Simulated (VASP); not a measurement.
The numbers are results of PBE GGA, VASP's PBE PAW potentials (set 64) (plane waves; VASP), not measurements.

The input files of a VASP run:

**KPOINTS**
```
Automatic mesh
0
Monkhorst-Pack
3 3 2
0 0 0
```

**INCAR**
```
SYSTEM = ZrS2
PREC = Accurate
ENCUT = 400
EDIFF = 1E-6
NELM = 100
ALGO = Normal
LREAL = .FALSE.
LASPH = .TRUE.
ISMEAR = 0
SIGMA = 0.05
GGA = PE
LMAXMIX = 4
LWAVE = .FALSE.
LCHARG = .FALSE.
ISIF = 2
```

### POSCAR
```
ZrS2
11.87280
  0.1572164948  -0.2723069537   0.0000000000
  0.1572164948   0.2723069537   0.0000000000
  0.0000000000   0.0000000000   0.5000000000
Zr S
1 2
Cartesian
  0.0000000000   0.0000000000   0.0000000000
  0.1572164948   0.0907691661   0.1250000000
  0.1572164948  -0.0907691661   0.3750000000
```

POTCAR, in this order: Zr_sv S (PBE.64 set). Program: vasp_std.

Output

**OSZICAR**
```
       N       E                     dE             d eps       ncg     rms          rms(c)
DAV:   1     0.159321855580E+03    0.15932E+03   -0.10687E+04   128   0.113E+03
DAV:   2    -0.151105665647E+02   -0.17443E+03   -0.17324E+03   184   0.281E+02
DAV:   3    -0.234888353274E+02   -0.83783E+01   -0.83708E+01   224   0.616E+01
DAV:   4    -0.236182271497E+02   -0.12939E+00   -0.12937E+00   168   0.740E+00
DAV:   5    -0.236228000328E+02   -0.45729E-02   -0.45728E-02   208   0.978E-01    0.147E+01
DAV:   6    -0.212633065384E+02    0.23595E+01   -0.99327E+00   152   0.170E+01    0.750E+00
DAV:   7    -0.212026445938E+02    0.60662E-01   -0.61831E-01   200   0.492E+00    0.360E+00
DAV:   8    -0.212035287093E+02   -0.88412E-03   -0.10133E-01   176   0.212E+00    0.700E-01
DAV:   9    -0.212049883871E+02   -0.14597E-02   -0.12579E-02   176   0.770E-01    0.488E-01
DAV:  10    -0.212052580078E+02   -0.26962E-03   -0.17380E-03   184   0.298E-01    0.163E-01
DAV:  11    -0.212052713875E+02   -0.13380E-04   -0.17417E-04   152   0.810E-02    0.583E-02
DAV:  12    -0.212053013141E+02   -0.29927E-04   -0.61122E-05   176   0.552E-02    0.325E-02
DAV:  13    -0.212053022083E+02   -0.89419E-06   -0.16041E-06   144   0.688E-03
   1 F= -.21205302E+02 E0= -.21205302E+02  d E =-.154220E-23
```

### OUTCAR
```
------------------------ aborting loop because EDIFF is reached ----------------------------------------
  FORCE on cell =-STRESS in cart. coord.  units (eV):
  Direction    XX          YY          ZZ          XY          YZ          ZX
  --------------------------------------------------------------------------------------
  Total       -1.2817082     -1.2817082     -1.5639481     -0.0000000     -0.0000000      0.0000000
  in kB      -28.6604800    -28.6604794    -34.9716904     -0.0000000     -0.0000000      0.0000000
  external PRESSURE =     -30.7642166 kB  Pullay stress =       0.0000000 kB
  volume of cell :       71.65
      direct lattice vectors                 reciprocal lattice vectors
     1.866600000 -3.233046000  0.000000000     0.267866710 -0.154652919  0.000000000
     1.866600000  3.233046000  0.000000000     0.267866710  0.154652919  0.000000000
     0.000000000  0.000000000  5.936400000     0.000000000  0.000000000  0.168452261
 POSITION                                       TOTAL-FORCE (eV/Angst)
 -----------------------------------------------------------------------------------
      0.00000      0.00000      0.00000        -0.000000     -0.000000      0.000000
      1.86660      1.07768      1.48410         0.000000     -0.000000     -0.778902
      1.86660     -1.07768      4.45230         0.000000      0.000000      0.778902
 -----------------------------------------------------------------------------------
    total drift:                               -0.000000      0.000000      0.000000
  FREE ENERGIE OF THE ION-ELECTRON SYSTEM (eV)
  ---------------------------------------------------
  free  energy   TOTEN  =       -21.2053022083 eV

  energy  without entropy=      -21.2053022083  energy(sigma->0) =      -21.20530221
```
(Selected blocks of OUTCAR.)

The compound is ZrS2 in the 1T layered structure. The cell was not relaxed at this level. The k-mesh is coarse (spacing up to 0.65 per Å, 2π included), so the numbers may not be converged in it. The run is one of a series of settings (KPOINTS 3×3×2 Monkhorst-Pack mesh against the base run), some of them coarse on purpose.
